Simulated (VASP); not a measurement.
# Band edges against the vacuum: GaAs(110), part 3 of 3

Aim: ionisation energy and electron affinity of GaAs(110), from a slab and a bulk run lined up through core potentials.

VASP 6.6.1; PBE; plane waves and PAW (Ga, As).

So far, gap on the k-mesh (eV): step 3 (surface relaxation) 0.658.

## 4. Vacuum level and density of states

A static run writes the electrostatic potential without exchange and correlation (LVHAR), which is flat in the vacuum and gives the level to count from. The dipole correction cancels the field that unlike faces would set up across the vacuum.

Input file INCAR:

```
SYSTEM = GaAs
PREC = Normal
ENCUT = 320
EDIFF = 1E-06
NELM = 120
ISMEAR = 0
SIGMA = 0.03
LREAL = Auto
ALGO = Fast
GGA = PE
NBANDS = 54
LORBIT = 11
LWAVE = .FALSE.
LCHARG = .TRUE.
KPAR = 2
IDIPOL = 3
LDIPOL = .TRUE.
DIPOL = 0.5 0.5 0.5
LVHAR = .TRUE.
LVACPOTAV = .TRUE.
NEDOS = 1500
```

Input file POSCAR:

```
GaAs
1.0
    4.0734531811      0.0000000000      0.0000000000
    0.0000000000      5.7607327344      0.0000000000
    0.0000000000      0.0000000000     32.2938127244
Ga As
9 9
Direct
    0.0000000000      0.0604814193      0.2617643335
    0.5000000000      0.4838390366      0.3073252879
    0.0000000000      0.9898048892      0.3744979291
    0.5000000000      0.4891205541      0.4363208566
    0.0000000000      0.9918894169      0.5000000000
    0.5000000000      0.4891205541      0.5636791434
    0.0000000000      0.9898048892      0.6255020709
    0.5000000000      0.4838390366      0.6926747121
    0.0000000000      0.0604814193      0.7382356665
    0.0000000000      0.7352834158      0.3112509978
    0.5000000000      0.2683243636      0.2396948668
    0.0000000000      0.7394736164      0.4372275437
    0.5000000000      0.2418322986      0.3726198175
    0.0000000000      0.7394736164      0.5627724563
    0.5000000000      0.2417913958      0.5000000000
    0.0000000000      0.7352834158      0.6887490022
    0.5000000000      0.2418322986      0.6273801825
    0.5000000000      0.2683243636      0.7603051332
```

Input file KPOINTS:

```
Automatic mesh
0
Gamma
6 4 1
0 0 0
```

Input file KPOINTS_OPT:

```
Line mode
14
Line-mode
Reciprocal
  0.00000000   0.00000000   0.00000000 GAMMA
  0.50000000   0.00000000   0.00000000 X

  0.50000000   0.00000000   0.00000000 X
  0.50000000   0.50000000   0.00000000 S

  0.50000000   0.50000000   0.00000000 S
  0.00000000   0.50000000   0.00000000 Y

  0.00000000   0.50000000   0.00000000 Y
  0.00000000   0.00000000   0.00000000 GAMMA

  0.00000000   0.00000000   0.00000000 GAMMA
  0.50000000   0.50000000   0.00000000 S
```

PAW data sets: Ga and As (PBE family, release 64).

Started as:

```
$ mpirun -np 4 vasp_std
```

Log:

```text
[banner, memory and clock lines left out]
running    4 mpi-ranks, on    1 nodes
 distrk:  each k-point on    2 cores,    2 groups
 distr:  one band on    1 cores,    2 groups

 POSCAR found type information on POSCAR GaAs
 POSCAR found :  2 types and      18 ions
 LDA part: xc-table for (Slater+PW92), standard interpolation
 POSCAR, INCAR and KPOINTS ok, starting setup
 FFT: planning ... GRIDC
 FFT: planning ... GRID_SOFT
 FFT: planning ... GRID
 WAVECAR not read
 entering main loop
       N       E                     dE             d eps       ncg     rms          rms(c)
DAV:   1     0.302643761272E+03    0.30264E+03   -0.18499E+04  1296   0.686E+02
DAV:   2    -0.381361507068E+02   -0.34078E+03   -0.32923E+03  1736   0.149E+02
DAV:   3    -0.733183203433E+02   -0.35182E+02   -0.34741E+02  1592   0.499E+01
DAV:   4    -0.746188391690E+02   -0.13005E+01   -0.12970E+01  1696   0.109E+01
DAV:   5    -0.746606342809E+02   -0.41795E-01   -0.41773E-01  1682   0.184E+00    0.107E+01
RMM:   6    -0.731895078656E+02    0.14711E+01   -0.16385E+00  1337   0.292E+00    0.620E+00
RMM:   7    -0.729112951775E+02    0.27821E+00   -0.23810E+00  1485   0.348E+00    0.132E+00
RMM:   8    -0.728679546523E+02    0.43341E-01   -0.28197E-01  1415   0.154E+00    0.275E-01
RMM:   9    -0.728657381738E+02    0.22165E-02   -0.22306E-02  1633   0.479E-01    0.158E-01
RMM:  10    -0.728668316196E+02   -0.10934E-02   -0.81463E-03  1682   0.243E-01    0.101E-01
RMM:  11    -0.728673184298E+02   -0.48681E-03   -0.29736E-03  1530   0.156E-01    0.524E-02
RMM:  12    -0.728673894862E+02   -0.71056E-04   -0.61941E-04  1671   0.690E-02    0.214E-02
RMM:  13    -0.728677431362E+02   -0.35365E-03   -0.43871E-04  1589   0.521E-02    0.212E-02
RMM:  14    -0.728678008229E+02   -0.57687E-04   -0.75277E-05  1670   0.241E-02    0.951E-03
RMM:  15    -0.728679124788E+02   -0.11166E-03   -0.44773E-05  1556   0.172E-02    0.368E-03
RMM:  16    -0.728679490754E+02   -0.36597E-04   -0.12781E-05  1445   0.840E-03    0.182E-03
RMM:  17    -0.728679728602E+02   -0.23785E-04   -0.91072E-06  1451   0.615E-03    0.326E-03
RMM:  18    -0.728679905649E+02   -0.17705E-04   -0.27447E-06  1241   0.379E-03    0.810E-04
RMM:  19    -0.728680122469E+02   -0.21682E-04   -0.21497E-06  1254   0.286E-03    0.187E-03
RMM:  20    -0.728680191193E+02   -0.68724E-05   -0.37578E-07  1008   0.150E-03    0.683E-04
RMM:  21    -0.728680280252E+02   -0.89059E-05   -0.67072E-07  1108   0.163E-03    0.667E-04
RMM:  22    -0.728680290292E+02   -0.10040E-05   -0.62829E-08   574   0.736E-04    0.322E-04
RMM:  23    -0.728680294989E+02   -0.46968E-06   -0.40402E-08   542   0.793E-04
|                                                                             |
|           W    W    AA    RRRRR   N    N  II  N    N   GGGG   !!!           |
|           W    W   A  A   R    R  NN   N  II  NN   N  G    G  !!!           |
|           W    W  A    A  R    R  N N  N  II  N N  N  G       !!!           |
|           W WW W  AAAAAA  RRRRR   N  N N  II  N  N N  G  GGG   !            |
|           WW  WW  A    A  R   R   N   NN  II  N   NN  G    G                |
|           W    W  A    A  R    R  N    N  II  N    N   GGGG   !!!           |
|                                                                             |
|     Did not find any points to average over, which means that no vacuum     |
|     field-free region was found. Please increase the size of  your cell     |
|     in the dimension of the dipole correction to obtain accurate            |
|     workfunction values.                                                    |
|                                                                             |

   1 F= -.72868029E+02 E0= -.72868029E+02  d E =-.843620E-11
 Start KPOINTS_OPT (optional k-point list driver)
k-point batch [1-12\70]
       N       E                     dE             ncg
DAV:   1    -0.587644425540E+03   -0.74942E+04     1296
DAV:   2    -0.455150649397E+04   -0.39639E+04     1732
DAV:   3    -0.496177793790E+04   -0.41027E+03     1568
DAV:   4    -0.497640932097E+04   -0.14631E+02     1728
DAV:   5    -0.497680722493E+04   -0.39790E+00     1650
DAV:   6    -0.497682283696E+04   -0.15612E-01     1732
DAV:   7    -0.497682359370E+04   -0.75674E-03     1690
DAV:   8    -0.497682362015E+04   -0.26453E-04     1634
DAV:   9    -0.497682362132E+04   -0.11682E-05     1250
DAV:  10    -0.497682362147E+04   -0.14849E-06     1026
[...]
k-point batch [61-70\70]
       N       E                     dE             ncg
DAV:   1    -0.453076965008E+03   -0.12532E+05     1080
DAV:   2    -0.368290258105E+04   -0.32298E+04     1506
DAV:   3    -0.400014311400E+04   -0.31724E+03     1296
DAV:   4    -0.401080337281E+04   -0.10660E+02     1456
DAV:   5    -0.401111286861E+04   -0.30950E+00     1392
DAV:   6    -0.401112616503E+04   -0.13296E-01     1456
DAV:   7    -0.401112678121E+04   -0.61618E-03     1400
DAV:   8    -0.401112681412E+04   -0.32909E-04     1432
DAV:   9    -0.401112681565E+04   -0.15301E-05     1144
DAV:  10    -0.401112681581E+04   -0.15778E-06      944
```

Run time: 2.4 min. Hardware: 4 MPI ranks of Intel Xeon 6975P-C (Granite Rapids), shared host; peak memory 1.2 GiB.

OUTCAR, selected parts (step 4):

```text
The static configuration has the point symmetry C_2v.

 Found     12 irreducible k-points:

   NELECT =      72.0000    total number of electrons

 E-fermi :  -0.6851

 k-point     1 :       0.0000    0.0000    0.0000
  band No.  band energies     occupation
    ...
     32      -1.1359      2.00000
     33      -1.1330      2.00000
     34      -1.0388      2.00000
     35      -0.9157      2.00000
     36      -0.8133      2.00000
     37      -0.1551      0.00000
     38       0.6218      0.00000
     39       0.7749      0.00000
     40       0.8610      0.00000
     41       0.8916      0.00000
    ...

 k-point     2 :       0.1667    0.0000    0.0000
  band No.  band energies     occupation
    ...
     32      -1.9752      2.00000
     33      -1.7187      2.00000
     34      -1.6543      2.00000
     35      -1.4064      2.00000
     36      -1.1872      2.00000
     37       0.8643      0.00000
     38       1.1699      0.00000
     39       1.2163      0.00000
     40       1.7081      0.00000
     41       1.7263      0.00000
    ...

  Total       -2.0182137     -0.9824845     -0.4163958      0.0000000      0.0000000      0.0000000
  in kB       -4.2669540     -2.0771915     -0.8803535      0.0000000      0.0000000      0.0000000
  external PRESSURE =      -2.4081663 kB  Pullay stress =       0.0000000 kB

 POSITION                                       TOTAL-FORCE (eV/Angst)
 -----------------------------------------------------------------------------------
      0.00000      0.34842      8.45337         0.000000     -0.010695     -0.009149
      2.03673      2.78727      9.92471         0.000000      0.011355      0.026044
      0.00000      5.70200     12.09397         0.000000      0.003534     -0.007441
      2.03673      2.81769     14.09046        -0.000000     -0.002604     -0.003633
      0.00000      5.71401     16.14691         0.000000     -0.005164      0.000000
      2.03673      2.81769     18.20335        -0.000000     -0.002604      0.003633
      0.00000      5.70200     20.19985         0.000000      0.003534      0.007441
      2.03673      2.78727     22.36911         0.000000      0.011355     -0.026044
      0.00000      0.34842     23.84044         0.000000     -0.010695      0.009149
      0.00000      4.23577     10.05148        -0.000000      0.008200     -0.009266
      2.03673      1.54574      7.74066        -0.000000      0.002722      0.018778
      0.00000      4.25991     14.11974         0.000000     -0.001971     -0.009213
      2.03673      1.39313     12.03331         0.000000      0.000856      0.010973
      0.00000      4.25991     18.17407         0.000000     -0.001971      0.009213
      2.03673      1.39290     16.14691         0.000000     -0.017629      0.000000
      0.00000      4.23577     22.24233         0.000000      0.008200      0.009266
      2.03673      1.39313     20.26050         0.000000      0.000856     -0.010973
      2.03673      1.54574     24.55315        -0.000000      0.002722     -0.018778
 -----------------------------------------------------------------------------------
    total drift:                                0.000000      0.027246     -0.000003

  FREE ENERGIE OF THE ION-ELECTRON SYSTEM (eV)
  ---------------------------------------------------
  free  energy   TOTEN  =       -72.8680294989 eV

  energy  without entropy=      -72.8680294989  energy(sigma->0) =      -72.86802950

 vacuum level on the upper side and lower side of the slab         4.077         4.077

 total charge
# of ion       s       p       d       tot
------------------------------------------
    1        1.153   0.965   0.095   2.213
    2        1.082   1.096   0.121   2.299
    3        1.085   1.113   0.121   2.319
    4        1.085   1.113   0.121   2.319
    5        1.085   1.121   0.123   2.328
    6        1.085   1.113   0.121   2.319
    7        1.085   1.113   0.121   2.319
    8        1.082   1.096   0.121   2.299
    9        1.153   0.965   0.095   2.213
   10        1.219   1.556   0.025   2.801
   11        1.265   1.462   0.022   2.749
   12        1.217   1.561   0.025   2.803
   13        1.218   1.550   0.025   2.793
   14        1.217   1.561   0.025   2.803
   15        1.217   1.559   0.025   2.800
   16        1.219   1.556   0.025   2.801
   17        1.218   1.550   0.025   2.793
   18        1.265   1.462   0.022   2.749
--------------------------------------------------
tot         20.950  23.512   1.258  45.720

[... 8 parts as in an earlier step ...]

[... 6 further parts left out ...]
```

Numbers from this step:

```
electronic cycles                                 : 23
Fermi energy                                      : -0.6851 eV
least gap on mesh and path                        : 0.6581 eV
least direct gap on mesh and path                 : 0.6581 eV
vacuum levels                                     : 4.077, 4.077 eV
ionisation potentials of the upper and lower face : 4.890, 4.890 eV
electron affinities of the upper and lower face   : 4.232, 4.232 eV
```

The electronic bands at the labelled points (eV, zero at the valence-band top; v1 is the highest filled band, c1 the lowest empty one):

| point | v4 | v3 | v2 | v1 | c1 | c2 | c3 | c4 |
| --- | --- | --- | --- | --- | --- | --- | --- | --- |
| Γ | -0.32 | -0.23 | -0.10 | 0.00 | 0.66 | 1.44 | 1.59 | 1.67 |
| 0.46 of the way | -1.14 | -1.04 | -0.83 | -0.46 | 1.70 | 1.88 | 2.15 | 2.29 |
| X | -1.62 | -1.33 | -1.10 | -0.94 | 0.95 | 0.99 | 1.70 | 1.93 |
| 0.54 of the way | -1.36 | -1.31 | -0.97 | -0.86 | 1.26 | 1.38 | 2.08 | 2.09 |
| S | -1.25 | -1.15 | -0.84 | -0.77 | 0.87 | 1.45 | 1.46 | 2.45 |
| 0.46 of the way | -1.08 | -1.05 | -0.78 | -0.76 | 1.84 | 1.96 | 2.13 | 2.42 |
| Y | -1.00 | -0.97 | -0.87 | -0.83 | 0.94 | 1.10 | 1.19 | 1.55 |
| 0.46 of the way | -0.62 | -0.60 | -0.52 | -0.51 | 1.27 | 1.31 | 1.46 | 1.59 |
| Γ | -0.32 | -0.23 | -0.10 | 0.00 | 0.66 | 1.44 | 1.59 | 1.67 |
| 0.46 of the way | -1.03 | -0.91 | -0.59 | -0.53 | 1.52 | 1.85 | 2.01 | 2.34 |
| S | -1.25 | -1.15 | -0.84 | -0.77 | 0.87 | 1.45 | 1.46 | 2.45 |

Of the projections kept (Ga, As), the largest for each band there; the rest of the weight can lie on other orbitals:

| point | v4 | v3 | v2 | v1 | c1 | c2 | c3 | c4 |
| --- | --- | --- | --- | --- | --- | --- | --- | --- |
| Γ | As 0.71 | As 0.65 | As 0.68 | As 0.69 | Ga 0.51 | As 0.55 | Ga 0.63 | Ga 0.66 |
| X | As 0.58 | As 0.57 | As 0.66 | As 0.66 | Ga 0.80 | Ga 0.82 | Ga 0.63 | Ga 0.60 |
| S | As 0.58 | As 0.60 | As 0.65 | As 0.68 | Ga 0.71 | Ga 0.56 | Ga 0.67 | Ga 0.52 |
| Y | As 0.58 | As 0.59 | As 0.62 | As 0.63 | Ga 0.68 | Ga 0.60 | Ga 0.72 | Ga 0.53 |
| Γ | As 0.71 | As 0.65 | As 0.68 | As 0.69 | Ga 0.51 | As 0.55 | Ga 0.63 | Ga 0.66 |
| S | As 0.58 | As 0.60 | As 0.65 | As 0.68 | Ga 0.71 | Ga 0.56 | Ga 0.67 | Ga 0.52 |

The planar average of the electrostatic potential oscillates, so the rows of the table below give means over windows of 2.13 Å about each position, cut where the curve ends. Its maxima inside the range that stand out by 2 % of the span (Å: eV): 8.6: -0.216, 11.0: 0.591, 13.1: 0.317, 15.1: 0.401, 16.1: -3.67, 17.2: 0.401, 19.2: 0.317, 21.3: 0.591, 23.7: -0.216. Its minima: 8.0: -3.91, 10.3: -4.21, 11.8: -3.94, 14.4: -3.93, 15.9: -3.86, 16.4: -3.86, 17.9: -3.93, 20.5: -3.94, 22.0: -4.21, 24.3: -3.91.

Zero at the Fermi level. Planar average of the electrostatic potential against height; means over each step:

| height (Å) | planar average of the electrostatic potential (eV) |
| --- | --- |
| 1.06 | 4.76 |
| 3.19 | 4.76 |
| 5.32 | 4.67 |
| 7.46 | -0.496 |
| 9.58 | -2.75 |
| 11.71 | -2.29 |
| 13.84 | -2.33 |
| 15.97 | -2.30 |
| 18.11 | -2.29 |
| 20.23 | -2.22 |
| 22.36 | -2.78 |
| 24.50 | -1.18 |
| 26.62 | 4.53 |
| 28.75 | 4.76 |
| 30.89 | 4.76 |

Density of states in the PAW spheres, an atom over height of the layer and energy from the Fermi level.

Ten even steps from '0' (0.000 states/eV) to '9' (0.873 states/eV), each cell a mean:
```
000000000000000
000000000000000
100110111011001
531431222134135
843453343354348
745554545455547
535554565455535
334554545455433
224445444544422
123434444434321
112222333222211
011000000000110
011000000000110
121101111101121
132112111211231
142112111211241
277326434623772
269339777933962
001002111200100
000000000000000
000000000000000
000000000000000
```
Columns: height of the layer (Å) from 7.7 to 24.6 (not evenly spaced); rows upwards: energy from the Fermi level (eV) from -7.9 to 0.5.

Electrostatic potential energy in the cb plane at fractional x = 0.000, with atoms of Ga and As within 0.2 Å of it. With pseudopotentials it is smooth inside the atoms' cores, unlike the true potential.

Ten even steps from '0' (-35 eV) to '9' (4 eV), each cell a mean:
```
99999999999999999999854555788875899568888857
99999999999999999999987667633676565576335764
99999999999999999999999886100168766771000587
99999999999999999999999984033048999860250388
99999999999999999999999985011058999861010489
99999999999999999999999997411479999985113789
99999999999999999999999999877899999998778899
99999999999999999999999999999999999999999999
99999999999999999999999999999999999999999999
99999999999999999999999999999999999999999999
99999999999999999999998888999999999999999999
99999999999999999999986557899999888999999998
99999999999999999999855764799998656789999986
99999999999999999999748995689985575579999865
99999999999999999999748985689975899568999857
```
Columns run along c (16.0 Å, from fractional 0.00 to 0.50 of the cell; values clipped at the 3rd and 97th percentile), rows up along b (5.8 Å). Atoms in or near the plane, at fractional coordinates: Ga at (0.26, 0.06), Ga at (0.37, 0.99), As at (0.31, 0.74), As at (0.44, 0.74).

Valence density in the cb plane at fractional x = 0.000, with atoms of Ga and As within 0.2 Å of it. It is the smooth field of the valence electrons, not physical close to the nuclei.

Ten even steps from '0' (-0.15 e/Å³) to '9' (0.62 e/Å³), each cell a mean:
```
11111111111111111122234456655555323455555554
11111111111111111122223467898876544678888765
11111111111111111112222358977986444689769965
11111111111111111111222358811885333579206964
11111111111111111111222247844874322468547743
11111111111111111111222235788753222347888532
11111111111111111111222223566532222234565322
11111111111111111122222222333322222223333222
11111111111111111222222222222222222222222222
11111111111111111222222222222222222222222222
11111111111111111222233332222222222222222222
11111111111111111222334443222222333222222223
11111111111111111222344344322223444322222234
11111111111111111222343224332234434432222344
11111111111111111222343234433344312443333443
```
Columns run along c (16.0 Å, from fractional 0.00 to 0.50 of the cell), rows up along b (5.8 Å). Atoms in or near the plane, at fractional coordinates: Ga at (0.26, 0.06), Ga at (0.37, 0.99), As at (0.31, 0.74), As at (0.44, 0.74).

The map of layer states is cut here 0.5 eV above the Fermi level, so it leaves out the states above that.

The vacuum level lies 4.89 eV above the highest filled level at the upper face; both faces agree, as the slab has next to no dipole.

The program found no field-free point at its default tolerance, but its printed level agrees with the flat part of the planar average.

## 5. Lining up bulk and slab

This step: band edges against the vacuum, PBE; plane waves and PAW (VASP 6.6.1).

No new run; the numbers come from the runs before.

Numbers from this step:

```yaml
ionisation_energy: 4.876 eV
offset_spread: 0.007900 eV
bulk_gap: 0.1580 eV
slab_gap: 0.6581 eV
electron_affinity: 4.718 eV
buckling: 0.7127 Å
tilt: 30.76 degree
surface_energy_relaxed: 0.5851 J/m²
```

The averaged core potentials of the four middle atoms lie -3.095 eV from those of the bulk run. The bulk valence top (2.296 eV), moved by that offset, is taken from the upper vacuum level (4.077 eV).

## 6. Outcome

```yaml
ionisation_energy: 4.88 eV
electron_affinity: 4.72 eV
buckling: 0.713 Å
surface_energy_relaxed: 0.585 J/m²
```

**Reading.** The bulk valence-band top lies 4.88 eV below the vacuum of GaAs(110), and the conduction-band bottom 4.72 eV. The top layer buckles by 0.71 Å, a tilt of 31°, with As outermost, as the anion takes the dangling-bond electrons and the cation flattens towards sp². The surface costs 0.59 J/m². The slab's least gap is 0.66 eV, against 0.16 eV in the bulk. Confinement widens it, surface states can narrow it, and the two gaps need not lie at the same wave vector; the faces' own affinities count to the slab's lowest empty state. The offsets of the four middle atoms spread by 0.01 eV; a shift common to all four would not show in it. One thickness was run. Semilocal band edges put the valence top too high and the gap too small. Spin-orbit coupling, left out here, would raise the valence top further.

[Lines on the potential files, build, host, timing and source positions are cut from VASP's logs without a mark.]

[Logs are printed without paths, hosts, clocks, repeated set-up lines and the standing remarks that a program may print on its own settings, such as how far it seeks lower states.]

[Hosts, paths, dates, database ids (printed as entryN), source tags and the programs' standing remarks are cut or masked in the printed files.]

[Runs that stopped without an error message from VASP are left out.]

[In band tables of VASP the shares of atoms and orbitals are scaled to a sum of 1 inside the atoms' spheres.]
